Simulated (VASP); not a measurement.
## Gap, carriers and strain in AgF (Pm-3m)

The runs below take AgF at its given cell and follow the band edges through several levels. The cell is generated by rule, not measured, and may not be a known phase.

Calculated with VASP 6.6.1; PBE; plane waves and PAW (Ag, F), in the first sound run; inputs show where later runs differ.

Report form: the programs' logs are mostly left out.

The structure was built from a prototype and need not be the compound's stable phase.

### 1. The structure

It takes space group Pm-3m (No. 221, cubic). The conventional cell has a = 3.007 Å, b = 3.007 Å, c = 3.007 Å, α = 90.00°, β = 90.00°, γ = 90.00°. Nearest to Ag lie 8 F at 2.60 Å. Nearest to F lie 8 Ag at 2.60 Å. Farther neighbours and most contacts between anions are not listed.

As a file:

```cif
data_structure
_symmetry_space_group_name_H-M 'Pm-3m'
_symmetry_Int_Tables_number 221
_cell_length_a 3.0068
_cell_length_b 3.0068
_cell_length_c 3.0068
_cell_angle_alpha 90.000
_cell_angle_beta 90.000
_cell_angle_gamma 90.000
_cell_volume 27.19
loop_
_atom_site_label
_atom_site_type_symbol
_atom_site_symmetry_multiplicity
_atom_site_Wyckoff_symbol
_atom_site_fract_x
_atom_site_fract_y
_atom_site_fract_z
_atom_site_occupancy
Ag1 Ag 1 a 0.00000 0.00000 0.00000 1
F1 F 1 b 0.50000 0.50000 0.50000 1
```

### 2. Relaxation of the atoms

The cell is kept as given; the atoms are relaxed first, so that no residual force shifts the band edges.

INCAR

```
SYSTEM = AgF
PREC = Accurate
ENCUT = 520
EDIFF = 1E-06
NELM = 100
ISMEAR = 0
SIGMA = 0.02
LREAL = .FALSE.
ALGO = Normal
GGA = PE
NBANDS = 15
LORBIT = 11
LWAVE = .FALSE.
LCHARG = .FALSE.
KPAR = 4
IBRION = 2
NSW = 40
ISIF = 2
EDIFFG = -0.005
```

POSCAR

```
AgF
1.0
    3.0068400000      0.0000000000      0.0000000000
    0.0000000000      3.0068400000      0.0000000000
    0.0000000000      0.0000000000      3.0068400000
Ag F
1 1
Direct
    0.0000000000      0.0000000000      0.0000000000
    0.5000000000      0.5000000000      0.5000000000
```

KPOINTS

```
Automatic mesh
0
Gamma
10 10 10
0 0 0
```

PAW data sets: Ag and F (PBE family, release 64).

The run is started by

```bash
$ mpirun -np 4 vasp_std
```

The job ended after 6.8 s (4 MPI ranks of AMD EPYC 7R43, shared host; peak memory 0.49 GiB; 24 s of CPU time).

The run keeps the 48 symmetry operations of its start, so it cannot find a distortion of lower symmetry.

The forces vanish from the start, and no atom moves.

Numbers from this step:

```
SCF cycles              : 12
electrons               : 18
bands                   : 15
irreducible k-points    : 56
symmetry operations     : 48
free energy (TOTEN)     : -6.365 eV
energy at zero smearing : -6.365 eV
Fermi energy            : 3.589 eV
pressure                : 1.877 GPa
metallic                : yes
```

### 3. Bands on a dense mesh

A dense even mesh and a path are solved together, since either alone can miss a band edge.

INCAR, as its differences from that of step 2:

```diff
@@ -10,3 +10,3 @@
 GGA = PE
-NBANDS = 15
+NBANDS = 21
 LORBIT = 11
@@ -15,5 +15,2 @@
 KPAR = 4
-IBRION = 2
-NSW = 40
 ISIF = 2
-EDIFFG = -0.005
```

POSCAR is that of step 2.

KPOINTS

```
Automatic mesh
0
Gamma
14 14 14
0 0 0
```

KPOINTS_OPT

```
Line mode
24
Line-mode
Reciprocal
  0.00000000   0.00000000   0.00000000 GAMMA
  0.00000000   0.50000000   0.00000000 X

  0.00000000   0.50000000   0.00000000 X
  0.50000000   0.50000000   0.00000000 M

  0.50000000   0.50000000   0.00000000 M
  0.00000000   0.00000000   0.00000000 GAMMA

  0.00000000   0.00000000   0.00000000 GAMMA
  0.50000000   0.50000000   0.50000000 R

  0.50000000   0.50000000   0.50000000 R
  0.00000000   0.50000000   0.00000000 X

  0.50000000   0.50000000   0.00000000 M
  0.50000000   0.50000000   0.50000000 R
```

The run is started by

```bash
$ mpirun -np 4 vasp_std
```

Elapsed: 26 s, on 4 MPI ranks; peak memory 0.74 GiB.

Numbers from this step:

```
bands                : 21
irreducible k-points : 120
Fermi energy         : 3.601 eV
pressure             : 1.914 GPa
```

Electronic bands along the path, in eV, zero at the Fermi level; # counts the bands kept:

| point | #5 | #6 | #7 | #8 | #9 | #10 |
| --- | --- | --- | --- | --- | --- | --- |
| Γ | -2.46 | -0.78 | -0.78 | -0.78 | -0.51 | 16.70 |
| 0.52 of the way | -1.54 | -0.74 | -0.45 | -0.45 | 1.70 | 10.75 |
| X | -0.71 | -0.68 | -0.22 | -0.22 | 5.29 | 5.62 |
| 0.52 of the way | -1.30 | -1.03 | -0.65 | -0.62 | 5.72 | 7.24 |
| M | -1.97 | -1.29 | -1.29 | -0.29 | 6.60 | 9.05 |
| 0.48 of the way | -1.21 | -1.17 | -1.06 | -0.43 | 3.34 | 11.26 |
| Γ | -2.46 | -0.78 | -0.78 | -0.78 | -0.51 | 16.70 |
| 0.48 of the way | -1.61 | -1.30 | -0.46 | -0.46 | 3.70 | 11.90 |
| R | -0.26 | 0.01 | 0.01 | 0.01 | 8.36 | 8.36 |
| 0.52 of the way | -1.48 | -1.13 | -0.45 | -0.11 | 5.86 | 7.76 |
| X | -0.71 | -0.68 | -0.22 | -0.22 | 5.29 | 5.62 |
| jump to M | -1.97 | -1.29 | -1.29 | -0.29 | 6.60 | 9.05 |
| 0.48 of the way | -0.64 | -0.64 | -0.58 | -0.28 | 7.05 | 8.77 |
| R | -0.26 | 0.01 | 0.01 | 0.01 | 8.36 | 8.36 |

Of the projections kept (Ag, F), the largest for each band there; the rest of the weight can lie on other orbitals:

| point | #5 | #6 | #7 | #8 | #9 | #10 |
| --- | --- | --- | --- | --- | --- | --- |
| Γ | F 0.98 | Ag 1.00 | Ag 1.00 | Ag 1.00 | Ag 0.86 | Ag 0.81 |
| X | Ag 1.00 | Ag 0.83 | Ag 0.67 | Ag 0.67 | Ag 0.85 | Ag 0.66 |
| M | Ag 0.98 | Ag 1.00 | Ag 1.00 | Ag 1.00 | Ag 1.00 | Ag 0.64 |
| Γ | F 0.98 | Ag 1.00 | Ag 1.00 | Ag 1.00 | Ag 0.86 | Ag 0.81 |
| R | Ag 1.00 | Ag 0.64 | Ag 0.64 | Ag 0.64 | Ag 1.00 | Ag 1.00 |
| X | Ag 1.00 | Ag 0.83 | Ag 0.67 | Ag 0.67 | Ag 0.85 | Ag 0.66 |

At 1.9 GPa the cell is away from the equilibrium volume of this level: left free, it would expand.

### 4. Bands with spin-orbit coupling

This step: PBE, spin-orbit coupling; plane waves and PAW (Ag, F); invented cell (VASP 6.6.1).

Spin-orbit coupling can split and shift the band edges, more so for heavy elements, so the bands are solved again with spinors.

INCAR, as its differences from that of step 3:

```diff
@@ -10,3 +10,9 @@
 GGA = PE
-NBANDS = 21
+LNONCOLLINEAR = .TRUE.
+MAGMOM = 0 0 0 0 0 0
+NBANDS = 30
+GGA_COMPAT = .FALSE.
+LASPH = .TRUE.
+LSORBIT = .TRUE.
+LMAXMIX = 4
 LORBIT = 11
```

POSCAR is that of step 3.

KPOINTS

```
Automatic mesh
0
Gamma
10 10 10
0 0 0
```

KPOINTS_OPT, as its differences from that of step 3:

```diff
@@ -1,3 +1,3 @@
 Line mode
-24
+16
 Line-mode
```

The run is started by

```bash
$ mpirun -np 4 vasp_ncl
```

Run time: 52 s. Hardware: 4 MPI ranks; peak memory 1 GiB; 3.4 min of CPU time.

LASPH is on here and off in scalar runs of this session, so a comparison with those holds both changes.

Numbers from this step:

| Item | Value |
| --- | --- |
| SCF cycles | 13 |
| bands | 30 |
| irreducible k-points | 56 |
| free energy (TOTEN) | -6.386 eV |
| energy at zero smearing | -6.386 eV |
| Fermi energy | 3.687 eV |
| pressure | 1.822 GPa |

The spin moment in the PAW sphere vanishes on all atoms.

On-site spin-orbit energy by atom:

| atom | on-site spin-orbit energy (eV) |
| --- | --- |
| Ag1 | -0.0405 |
| F2 | -0.0007 |

The electronic bands at the labelled points (eV, zero at the Fermi level; # counts the bands kept):

| point | #11 | #12 | #13 | #14 | #15 | #16 | #17 | #18 |
| --- | --- | --- | --- | --- | --- | --- | --- | --- |
| Γ | -0.97 | -0.97 | -0.97 | -0.97 | -0.64 | -0.64 | -0.60 | -0.60 |
| 0.53 of the way | -0.86 | -0.86 | -0.59 | -0.59 | -0.38 | -0.38 | 1.68 | 1.68 |
| X | -0.82 | -0.82 | -0.31 | -0.31 | -0.19 | -0.19 | 5.19 | 5.19 |
| 0.53 of the way | -1.11 | -1.11 | -0.80 | -0.80 | -0.58 | -0.58 | 5.64 | 5.64 |
| M | -1.44 | -1.44 | -1.27 | -1.27 | -0.34 | -0.34 | 6.51 | 6.51 |
| 0.53 of the way | -1.15 | -1.15 | -1.03 | -1.03 | -0.46 | -0.46 | 2.74 | 2.74 |
| Γ | -0.97 | -0.97 | -0.97 | -0.97 | -0.64 | -0.64 | -0.60 | -0.60 |
| 0.47 of the way | -1.27 | -1.27 | -0.68 | -0.68 | -0.42 | -0.42 | 3.50 | 3.50 |
| R | 0.01 | 0.01 | 0.01 | 0.01 | 0.05 | 0.05 | 7.87 | 7.87 |
| 0.53 of the way | -1.13 | -1.13 | -0.60 | -0.60 | -0.14 | -0.14 | 5.74 | 5.74 |
| X | -0.82 | -0.82 | -0.31 | -0.31 | -0.19 | -0.19 | 5.19 | 5.19 |
| jump to M | -1.44 | -1.44 | -1.27 | -1.27 | -0.34 | -0.34 | 6.51 | 6.51 |
| 0.53 of the way | -0.63 | -0.63 | -0.45 | -0.45 | -0.23 | -0.23 | 7.06 | 7.06 |
| R | 0.01 | 0.01 | 0.01 | 0.01 | 0.05 | 0.05 | 7.87 | 7.87 |

Of the projections kept (Ag, F), the largest for each band there; the rest of the weight can lie on other orbitals:

| point | #11 | #12 | #13 | #14 | #15 | #16 | #17 | #18 |
| --- | --- | --- | --- | --- | --- | --- | --- | --- |
| Γ | Ag 1.00 | Ag 1.00 | Ag 1.00 | Ag 1.00 | Ag 1.00 | Ag 1.00 | Ag 0.86 | Ag 0.86 |
| X | Ag 0.98 | Ag 0.98 | Ag 0.71 | Ag 0.71 | Ag 0.70 | Ag 0.70 | Ag 0.85 | Ag 0.85 |
| M | Ag 1.00 | Ag 1.00 | Ag 1.00 | Ag 1.00 | Ag 1.00 | Ag 1.00 | Ag 1.00 | Ag 1.00 |
| Γ | Ag 1.00 | Ag 1.00 | Ag 1.00 | Ag 1.00 | Ag 1.00 | Ag 1.00 | Ag 0.86 | Ag 0.86 |
| R | Ag 0.76 | Ag 0.76 | Ag 0.76 | Ag 0.76 | Ag 0.65 | Ag 0.65 | Ag 1.00 | Ag 1.00 |
| X | Ag 0.98 | Ag 0.98 | Ag 0.71 | Ag 0.71 | Ag 0.70 | Ag 0.70 | Ag 0.85 | Ag 0.85 |

### 5. Orbitals for bands with HSE06

This step: PBE; plane waves and PAW (Ag, F); invented cell (VASP 6.6.1).

The hybrid starts from PBE orbitals, which saves many expensive cycles.

INCAR

```
SYSTEM = AgF
PREC = Accurate
ENCUT = 520
EDIFF = 1E-05
NELM = 100
ISMEAR = 0
SIGMA = 0.02
LREAL = .FALSE.
ALGO = Normal
GGA = PE
NBANDS = 15
LORBIT = 11
LWAVE = .TRUE.
LCHARG = .FALSE.
KPAR = 4
```

POSCAR is that of step 4.

KPOINTS

```
Automatic mesh
0
Gamma
6 6 6
0 0 0
```

The run is started by

```bash
$ mpirun -np 4 vasp_std
```

The job ended after 3.4 s (4 MPI ranks; peak memory 0.41 GiB; 11 s of CPU time).

The k-mesh is coarse for a metal.

Numbers from this step:

- SCF cycles: 11
- bands: 15
- irreducible k-points: 20
- free energy (TOTEN): -6.367 eV
- energy at zero smearing: -6.366 eV
- Fermi energy: 3.613 eV
- pressure: 1.988 GPa

The run ends at a pressure of 1.99 GPa.

### 6. Bands with HSE06

This step: HSE06; plane waves and PAW (Ag, F); invented cell (VASP 6.6.1).

A quarter of screened exact exchange corrects much of the semilocal gap error; its cost forces a coarser mesh.

INCAR

```
SYSTEM = AgF
PREC = Accurate
ENCUT = 520
EDIFF = 1E-06
NELM = 100
ISMEAR = 0
SIGMA = 0.02
LREAL = .FALSE.
ALGO = Normal
LHFCALC = .TRUE.
AEXX = 0.25
GGA = PE
HFSCREEN = 0.2
LASPH = .TRUE.
NBANDS = 15
PRECFOCK = Fast
LORBIT = 11
LWAVE = .FALSE.
LCHARG = .FALSE.
KPAR = 4
ISIF = 2
```

POSCAR is that of step 5.

KPOINTS is that of step 5.

KPOINTS_OPT, as its differences from that of step 4:

```diff
@@ -1,3 +1,3 @@
 Line mode
-16
+8
 Line-mode
```

The WAVECAR or CHGCAR of an earlier step is read.

The run is started by

```bash
$ mpirun -np 4 vasp_std
```

It took 13 min on 4 MPI ranks; peak memory 0.95 GiB.

The PAW data sets were made with PBE, which is usual practice but a small mismatch for other functionals.

Numbers from this step:

```yaml
scf_cycles: 9
free_energy_toten: -8.182 eV
fermi_energy: 2.365 eV
pressure: 0.4525 GPa
metallic: no
least_gap_on_mesh_and_path: 1.355 eV
least_direct_gap_on_mesh_and_path: 2.291 eV
valence_top_at_k: 0.5, 0.5, 0.5
conduction_bottom_at_k: 0, 0, 0
least_direct_gap_at_k: 0, 0, 0
```

The electronic bands at the labelled points (eV, zero at the valence-band top; v1 is the highest filled band, c1 the lowest empty one):

| point | v4 | v3 | v2 | v1 | c1 | c2 |
| --- | --- | --- | --- | --- | --- | --- |
| Γ | -2.55 | -0.94 | -0.94 | -0.94 | 1.36 | 18.83 |
| 0.57 of the way | -1.47 | -0.90 | -0.46 | -0.46 | 3.89 | 12.39 |
| X | -0.87 | -0.73 | -0.24 | -0.24 | 7.25 | 7.80 |
| 0.57 of the way | -1.52 | -1.24 | -0.81 | -0.62 | 7.95 | 9.60 |
| M | -2.14 | -1.47 | -1.47 | -0.32 | 8.79 | 11.27 |
| 0.57 of the way | -1.52 | -1.15 | -1.09 | -0.47 | 4.31 | 14.34 |
| Γ | -2.55 | -0.94 | -0.94 | -0.94 | 1.36 | 18.83 |
| 0.43 of the way | -1.84 | -1.31 | -0.60 | -0.60 | 5.16 | 14.60 |
| R | -0.28 | 0.00 | 0.00 | 0.00 | 10.44 | 10.44 |
| 0.57 of the way | -1.72 | -1.25 | -0.54 | -0.15 | 7.93 | 9.55 |
| X | -0.87 | -0.73 | -0.24 | -0.24 | 7.25 | 7.80 |
| jump to M | -2.14 | -1.47 | -1.47 | -0.32 | 8.79 | 11.27 |
| 0.43 of the way | -0.83 | -0.83 | -0.74 | -0.30 | 9.14 | 11.00 |
| R | -0.28 | 0.00 | 0.00 | 0.00 | 10.44 | 10.44 |

Of the projections kept (Ag, F), the largest for each band there; the rest of the weight can lie on other orbitals:

| point | v4 | v3 | v2 | v1 | c1 | c2 |
| --- | --- | --- | --- | --- | --- | --- |
| Γ | F 0.98 | Ag 1.00 | Ag 1.00 | Ag 1.00 | Ag 0.87 | Ag 1.00 |
| X | Ag 1.00 | Ag 0.84 | Ag 0.66 | Ag 0.66 | Ag 0.85 | Ag 0.69 |
| M | Ag 0.98 | Ag 1.00 | Ag 1.00 | Ag 1.00 | Ag 1.00 | Ag 0.66 |
| Γ | F 0.98 | Ag 1.00 | Ag 1.00 | Ag 1.00 | Ag 0.87 | Ag 1.00 |
| R | Ag 1.00 | Ag 0.63 | Ag 0.63 | Ag 0.63 | Ag 1.00 | Ag 1.00 |
| X | Ag 1.00 | Ag 0.84 | Ag 0.66 | Ag 0.66 | Ag 0.85 | Ag 0.69 |

At this level the gap is 1.36 eV.

### 7. Summary of results

```
gap, PBE                               : none
gap with spin-orbit coupling           : none
gap, HSE06 without spin-orbit coupling : 1.36 eV
```

**Reading.** At this level the bands overlap or touch. HSE06, on a coarser mesh, gives 1.36 eV, a gap that the semilocal functional misses. Masses were not obtained, since there is no gap at this level. The strain response was not obtained, since there is no gap at this level.

[Lines on the potential files, build, host, timing and source positions are cut from VASP's logs without a mark.]

[Logs are printed without paths, hosts, clocks, repeated set-up lines and the standing remarks that a program may print on its own settings, such as how far it seeks lower states.]

[Hosts, paths, dates, database ids (printed as entryN), source tags and the programs' standing remarks are cut or masked in the printed files.]

[In band tables of VASP the shares of atoms and orbitals are scaled to a sum of 1 inside the atoms' spheres.]
